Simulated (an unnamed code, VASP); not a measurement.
**Hf3ZrS8 in two plane-wave programs**

Wanted: the spread between two codes on one cell, functional and k mesh. The structure shown is the end of the unnamed-code relaxation below.

Main program and level: unnamed code; plane waves, with VASP 6.6.1 beside it; PBEsol.

## (1) Set-up

The cell holds 12 atoms: 3 Hf, 1 Zr and 8 S. Cell: a = 7.212 Å, b = 7.212 Å, c = 17.898 Å, α = 90.0°, β = 90.0°, γ = 120.0°. Vacuum lies along c.

Structure file:

```cif
data_structure
_symmetry_space_group_name_H-M 'P 1'
_symmetry_Int_Tables_number 1
_cell_length_a 7.2120
_cell_length_b 7.2120
_cell_length_c 17.8985
_cell_angle_alpha 90.000
_cell_angle_beta 90.000
_cell_angle_gamma 120.000
_cell_volume 806.23
loop_
_atom_site_label
_atom_site_type_symbol
_atom_site_fract_x
_atom_site_fract_y
_atom_site_fract_z
_atom_site_occupancy
Hf1 Hf 0.00000 0.50000 0.50000 1
Hf2 Hf 0.50000 0.00000 0.50000 1
Hf3 Hf 0.50000 0.50000 0.50000 1
Zr4 Zr 0.00000 0.00000 0.50000 1
S5 S 0.33577 0.16789 0.41914 1
S6 S 0.16789 0.33577 0.58086 1
S7 S 0.33333 0.66667 0.41935 1
S8 S 0.16789 0.83211 0.58086 1
S9 S 0.83211 0.16789 0.41914 1
S10 S 0.66667 0.33333 0.58065 1
S11 S 0.83211 0.66423 0.41914 1
S12 S 0.66423 0.83211 0.58086 1
```

## (2) the unnamed code: relaxation, PBEsol

The unnamed code runs on its PAW soft_1 files.

This run makes the geometry at which the two programs are then compared.

File input.yaml:

```yaml
crystal:
  lattice:
    - [7.243, 0.0, 0.0]
    - [-3.6215, 6.272622, 0.0]
    - [0.0, 0.0, 17.89845]
  atoms:
    - { symbol: Hf, position: [0.0, 0.5, 0.5] }
    - { symbol: Hf, position: [0.5, 0.0, 0.5] }
    - { symbol: Hf, position: [0.5, 0.5, 0.5] }
    - { symbol: Zr, position: [0.0, 0.0, 0.5] }
    - { symbol: S, position: [0.33333333, 0.16666667, 0.4190307] }
    - { symbol: S, position: [0.16666667, 0.33333333, 0.5809693] }
    - { symbol: S, position: [0.33333333, 0.66666667, 0.4190307] }
    - { symbol: S, position: [0.16666667, 0.83333333, 0.5809693] }
    - { symbol: S, position: [0.83333333, 0.16666667, 0.4190307] }
    - { symbol: S, position: [0.66666667, 0.33333333, 0.5809693] }
    - { symbol: S, position: [0.83333333, 0.66666667, 0.4190307] }
    - { symbol: S, position: [0.66666667, 0.83333333, 0.5809693] }
kpoints:
  mp_grid: { grid: [5, 5, 2] }
scf:
  occupations: { method: fermi_dirac, width: 0.02 }
hamiltonian:
  xc: pbesol
  pseudopotentials: { kind: paw, paw: { folder: soft_1 }, xc_functional: pbe }
basis:
  ecutwfc: 600
output:
  forces: true
  stress: true
relax:
  f_tol: 0.005
  max_steps: 70
  cell: { stress_tol: 0.02, p_target: 0, fix: [c, alpha, beta, gamma] }
```

Launch:

```
dft run input.yaml --threads 4 --pin off --max-ram 10240MiB --backend cpu --events-out ev --progress --plain --runs-dir out
```

Numbers of over 12 decimals in the logs are rounded to 6 here.

The program printed:

```text
Warning: crystal.symmetry: narrowed to the stabiliser of the fixed cell quantities (relax.cell.fix) — unitary ops 12 → 4. The narrowing is safe, since a smaller group never makes results wrong: the run goes on under it, on as many k-points as the starting group would need, or more. Excluded: 8 operations that would move a fixed cell quantity at a test strain (relax.cell.fix fixes c, alpha, beta, gamma). The cell can leave their symmetry as it relaxes.
Engine: dft, aarch64-unknown-linux-gnu
Pseudopotentials: kind: paw
Pseudopotential: Hf, paw, valence charge 26, recommended cutoff 420 eV (normal), soft_1/Hf.paw
Pseudopotential: Zr, paw, valence charge 12, recommended cutoff 420 eV (normal), soft_1/Zr.paw
Pseudopotential: S, paw, valence charge 6, recommended cutoff 420 eV (normal), soft_1/S.paw
Functional definition: PBEsol
  exchange = pbesol_x
  correlation = pbesol_c
Crystal: 12 atoms, lattice volume = 813.173 Å³
Basis set: ecut = 600 eV, 27173 PW (Γ), exchange–correlation on 120×120×288 points (8 copies of the dense FFT grid, shifted against one another)
Bands: 83, of which v1, the nominal top of the filled ones, is band 69 counted from 1 (68 counted from 0)
Symmetry: 4 space group operations
k-points: 18 of 50
Non-local potential: Hf, projectors of the file, l = 0: 3, l = 1: 2, l = 2: 2, l = 3: 3
Non-local potential: Zr, projectors of the file, l = 0: 3, l = 1: 2, l = 2: 2, l = 3: 1
Non-local potential: S, projectors of the file, l = 0: 2, l = 1: 2, l = 2: 1
PAW form: soft (Blöchl's): semilocal exchange-correlation on the pseudo side does not see the compensation charge
PAW frozen core: Hf, regenerated for the run's functional, and the local potential with it (the file was generated under x = pbe(κ = 0.804, μ = 0.219515), c = pbe(β = 0.066725))
PAW frozen core: Zr, regenerated for the run's functional, and the local potential with it (the file was generated under x = pbe(κ = 0.804, μ = 0.219515), c = pbe(β = 0.066725))
PAW frozen core: S, regenerated for the run's functional, and the local potential with it (the file was generated under x = pbe(κ = 0.804, μ = 0.219515), c = pbe(β = 0.066725))
PAW one-centre angular grid: Hf, 590 points (default); XC on 64 Gauss nodes
PAW one-centre angular grid: Zr, 590 points (default); XC on 64 Gauss nodes
PAW one-centre angular grid: S, 110 points (default); XC on 64 Gauss nodes
Initial density: superposition of atomic densities (neutral atoms: chi_scale 0, normalization atom)
Initial wavefunctions: pseudopotential atomic-orbital guess
Functional: x = pbesol(κ = 0.804, μ = 0.123457), c = pbesol(β = 0.046)
SCF iter   1: F=—  HF=-58026.389836 eV  |F-HF|=—  |Δ(HF+E_count)|=         —  Δρ=2.88e-2  dr2=1.05e1  ethr=3.10e-3  ⟨swp⟩=7.8  Hψ=6681  notcnv=0  defer=14
preconditioner: auto → Resta (q_TF=auto, 2.030 Å⁻¹)  ε∞=2.6  [insulator: Δε(μ)=1.938 eV  Ē_g=10.654 eV  σ=0.020 eV  W_gap=1.00  n_scr=124 (ndim 8)  ℏωp=13.4 eV  f_vac=0.642  D(μ)=0.00/eV (n_scr^D=0)  ε∞_Penn≈2.6  vacuum switching on, ρ_ref=8.2e-3 e/Å³]
SCF iter   2: F=—  HF=-58023.302830 eV  |F-HF|=—  |Δ(HF+E_count)|=    3.09e0  Δρ=1.11e-2  dr2=1.20e0  ethr=3.10e-3  ⟨swp⟩=3.1  Hψ=2991  notcnv=0  defer=156
SCF iter   3: F=—  HF=-58023.084224 eV  |F-HF|=—  |Δ(HF+E_count)|=   2.19e-1  Δρ=5.52e-3  dr2=2.21e-1  ethr=8.70e-4  ⟨swp⟩=2.9  Hψ=2372  notcnv=0  defer=156
SCF iter   4: F=—  HF=-58023.061194 eV  |F-HF|=—  |Δ(HF+E_count)|=   2.30e-2  Δρ=2.37e-3  dr2=3.10e-2  ethr=1.60e-4  ⟨swp⟩=3.0  Hψ=2676  notcnv=0  defer=156
SCF iter   5: F=—  HF=-58023.064525 eV  |F-HF|=—  |Δ(HF+E_count)|=   3.33e-3  Δρ=3.77e-4  dr2=1.57e-3  ethr=2.24e-5  ⟨swp⟩=2.0  Hψ=2375  notcnv=0  defer=156
SCF iter   6: F=—  HF=-58023.063413 eV  |F-HF|=—  |Δ(HF+E_count)|=   1.11e-3  Δρ=1.78e-4  dr2=3.74e-4  ethr=1.14e-6  ⟨swp⟩=2.9  Hψ=2844  notcnv=0  defer=156
SCF iter   7: F=—  HF=-58023.063528 eV  |F-HF|=—  |Δ(HF+E_count)|=   1.15e-4  Δρ=7.58e-5  dr2=9.76e-5  ethr=2.71e-7  ⟨swp⟩=2.0  Hψ=2526  notcnv=0  defer=156
SCF iter   8: F=—  HF=-58023.063898 eV  |F-HF|=—  |Δ(HF+E_count)|=   3.70e-4  Δρ=2.94e-5  dr2=1.95e-5  ethr=7.07e-8  ⟨swp⟩=2.0  Hψ=1926  notcnv=0  defer=156
SCF iter   9: F=—  HF=-58023.063905 eV  |F-HF|=—  |Δ(HF+E_count)|=   7.67e-6  Δρ=5.14e-6  dr2=3.07e-7  ethr=1.42e-8  ⟨swp⟩=2.0  Hψ=2244  notcnv=0  defer=156
SCF iter  10: F=-58023.063906 eV  HF=-58023.063906 eV  |F-HF|=1.27e-9  |Δ(HF+E_count)|=   2.57e-7  Δρ=1.52e-6  dr2=2.31e-8  ethr=7.25e-11  ⟨swp⟩=6.0  Hψ=6461  notcnv=0
SCF 1 converged in 10 iterations: F = -58023.063906 eV  dr2 = 2.31e-8
  greatest PAW one-centre occupation: 0.998 electrons in one spin orbital (limit 2), on the Hf atom at site 1 (counted from 0), in its partial waves of l = 0
[...]
Crystal: 12 atoms, lattice volume = 806.654 Å³
iter 1 solved again at ethr=4.07e-8 eV; its pass at ethr=3.10e-3 eV (dr2=5.62e-5 eV) is discarded
SCF iter   1: F=—  HF=-58023.082017 eV  |F-HF|=—  |Δ(HF+E_count)|=         —  Δρ=6.47e-5  dr2=5.61e-5  ethr=4.07e-8  ⟨swp⟩=3.0  Hψ=6153  notcnv=0
preconditioner: auto → Resta (q_TF=auto, 2.033 Å⁻¹)  ε∞=2.6  [insulator: Δε(μ)=1.049 eV  Ē_g=10.747 eV  σ=0.020 eV  W_gap=1.00  n_scr=112 (ndim 8)  ℏωp=13.5 eV  f_vac=0.656  D(μ)=0.00/eV (n_scr^D=0)  ε∞_Penn≈2.6  vacuum switching on, ρ_ref=8.4e-3 e/Å³]
SCF iter   2: F=—  HF=-58023.082032 eV  |F-HF|=—  |Δ(HF+E_count)|=   1.51e-5  Δρ=3.07e-5  dr2=1.00e-5  ethr=4.07e-8  ⟨swp⟩=2.0  Hψ=1902  notcnv=0
SCF iter   3: F=—  HF=-58023.082309 eV  |F-HF|=—  |Δ(HF+E_count)|=   2.77e-4  Δρ=1.59e-5  dr2=2.53e-6  ethr=7.25e-9  ⟨swp⟩=2.8  Hψ=2608  notcnv=0
SCF iter   4: F=—  HF=-58023.082309 eV  |F-HF|=—  |Δ(HF+E_count)|=   3.90e-7  Δρ=3.47e-6  dr2=1.49e-7  ethr=1.83e-9  ⟨swp⟩=2.0  Hψ=2432  notcnv=0
SCF iter   5: F=—  HF=-58023.082309 eV  |F-HF|=—  |Δ(HF+E_count)|=   4.65e-8  Δρ=1.66e-6  dr2=2.71e-8  ethr=1.08e-10  ⟨swp⟩=2.0  Hψ=2736  notcnv=0
SCF iter   6: F=-58023.082309 eV  HF=-58023.082309 eV  |F-HF|=8.24e-9  |Δ(HF+E_count)|=   1.75e-8  Δρ=6.00e-7  dr2=9.46e-9  ethr=9.23e-12  ⟨swp⟩=5.0  Hψ=5884  notcnv=0
SCF 4 converged in 6 iterations: F = -58023.082309 eV  dr2 = 9.46e-9
relax step   4: F+E_penalty+E_count = -58023.08230893 eV  Δ(F+E_penalty+E_count) = -5.926e-5 eV  max|allowed force component| = 5.080e-3 eV/Å  Δτ_max = 0.0026 Å  P = -0.002 GPa  Ω = 806.654 Å³  energy of the carried Pulay correction = +3.657e-5 eV  fix = [c, alpha, beta, gamma]  reactions: c +0.010 GPa; alpha -0.000, beta +0.000, gamma -0.000 GPa/rad  (6 SCF iters, dr2 threshold 1.27e-8 eV, accepted)
[...]
relax step   5: F+E_penalty+E_count = -58023.08233354 eV  Δ(F+E_penalty+E_count) = -2.461e-5 eV  max|allowed force component| = 1.034e-3 eV/Å  Δτ_max = 0.0010 Å  P = -0.001 GPa  Ω = 806.232 Å³  energy of the carried Pulay correction = +3.894e-5 eV  fix = [c, alpha, beta, gamma]  reactions: c -0.002 GPa; alpha +0.000, beta -0.000, gamma +0.000 GPa/rad  (6 SCF iters, dr2 threshold 1.61e-9 eV, accepted)
[...]
relax step   6: F+E_penalty+E_count = -58023.08229276 eV  Δ(F+E_penalty+E_count) = +4.078e-5 eV  max|allowed force component| = 1.029e-3 eV/Å  Δτ_max = 0.0000 Å  P = -0.001 GPa  Ω = 806.232 Å³  fix = [c, alpha, beta, gamma]  reactions: c -0.002 GPa; alpha +0.000, beta -0.000, gamma +0.000 GPa/rad  stress off target by 5.80e-5 GPa on what of the cell is left free  SCF on the basis re-selected at this cell (its energy is not comparable with the rows above)  (7 SCF iters)
basis re-selected at this cell: Δ(F+E_penalty+E_count) = +4.078e-5 eV, ΔP = -0.000 GPa vs the last step (what re-selecting the basis moved, of the pressure what is left beyond the Pulay correction that the steps carried, after the strain that the cell walked since its last selection, with what the two solves' SCF thresholds leave and, on support functions, any second-order correction that the steps lacked; it is no m [...]
SCF converged after 7 iterations
Free energy (F): -58023.082293 eV
Harris-Foulkes:  -58023.082293 eV  (|F-HF|=3.64e-11)
Internal energy: -58023.082293 eV  (E = F + TS)
E sigma→0 (E₀):  -58023.082293 eV
Fermi energy:    -1.037024 eV
--- Per-component energies (eV) ---
  E_band       = -2191.541577
  E_kinetic    = 2377.500493
  E_local      = -99139.565620  (includes V_loc(G=0)·N_el)
  E_nonlocal   = 556.365944
  E_hartree    = 47990.506544
  E_xc         = -1650.080692
  E_vxc        = -1604.636092  (∫ρ·V_xc dr)
  E_paw        = -30379.089524  (= ΣΔE_a)
  E_vpaw       = -362.219158  (= ΣTr[D̂ρ^β])
  E_aug_tail   = 0.000055  (compensation charges beyond the density's cutoff)
  E_ewald      = 22216.866022
  E_core_change = 4.414484  (= ΣΔE_core)
  E_smearing   = -0.000000  (= −TS)
  E_closure    = 0.000000  (closes the sum)
  Σ components = -58023.082293   (vs F -58023.082293, Δ=0.00e0)
--- Forces (eV/Å), atoms counted from 1 ---
  atom   1  Hf    -0.00000000    -0.00000000     0.00000000
  atom   2  Hf     0.00000000     0.00000000     0.00000000
  atom   3  Hf     0.00000000     0.00000000     0.00000000
  atom   4  Zr     0.00000000     0.00000000     0.00000000
  atom   5  S     -0.00001141    -0.00000656     0.00102941
  atom   6  S      0.00000002    -0.00001316    -0.00102941
  atom   7  S     -0.00000002     0.00000001     0.00043030
  atom   8  S     -0.00001135     0.00000656    -0.00102942
  atom   9  S      0.00001135    -0.00000656     0.00102942
  atom  10  S      0.00000002    -0.00000001    -0.00043030
  atom  11  S     -0.00000002     0.00001316     0.00102941
  atom  12  S      0.00001141     0.00000656    -0.00102941
  max |Σ_I F_I| component: 4.34e-19 eV/Å
--- Stress (GPa, compression-positive) ---
       -0.000058      -0.000000       0.000000
       -0.000000      -0.000058      -0.000000
        0.000000      -0.000000      -0.002022
  P = ⅓ Tr σ = -0.0007 GPa (-0.007 kbar)
--- Relaxed structure (5 steps of the walk, 5 accepted, 1 SCFs on fresh bases) ---
  F+E_penalty+E_count = -58023.08229276 eV   max|allowed force component| = 1.029e-3 eV/Å   (the final SCF, on the basis selected at the relaxed cell)
  cell:  # Å, volume = 806.2324 Å³
    - [7.212023, 2.359833901292483e-19, 0]
    - [-3.606011, 6.245795, 0]
    - [0, 0, 17.89845]
  atoms:
    - { symbol: Hf, position: [0, 0.5, 0.5] }
    - { symbol: Hf, position: [0.5, 0, 0.5] }
    - { symbol: Hf, position: [0.5, 0.5, 0.5] }
    - { symbol: Zr, position: [0, 0, 0.5] }
    - { symbol: S, position: [0.335773, 0.167886, 0.419137] }
    - { symbol: S, position: [0.167886, 0.335773, 0.580863] }
    - { symbol: S, position: [0.333333, 0.666667, 0.419345] }
    - { symbol: S, position: [0.167886, 0.832114, 0.580863] }
    - { symbol: S, position: [0.832114, 0.167886, 0.419137] }
    - { symbol: S, position: [0.666667, 0.333333, 0.580655] }
    - { symbol: S, position: [0.832114, 0.664227, 0.419137] }
    - { symbol: S, position: [0.664227, 0.832114, 0.580863] }
```

Together with a second run for the bands and any earlier pass of the relaxation (not shown), it took 3.3 min on 4 threads of Arm Neoverse V1, shared host.

In the SCF lines HF is the Harris–Foulkes energy and dr2 the Hartree energy of the density residual, in eV; the loop may stop once dr2 is under the threshold and the program's other checks hold. Hψ counts applications of the Hamiltonian.

[end of part 1 of 2]

[Lines on the potential files, build, host, timing and source positions are cut from VASP's logs without a mark.]

[Logs are printed without paths, hosts, clocks, repeated set-up lines and the standing remarks that a program may print on its own settings, such as how far it seeks lower states.]

[Hosts, paths, dates, database ids (printed as entryN), source tags and the programs' standing remarks are cut or masked in the printed files.]

[VASP runs that did not converge can be left out without a line of their own.]
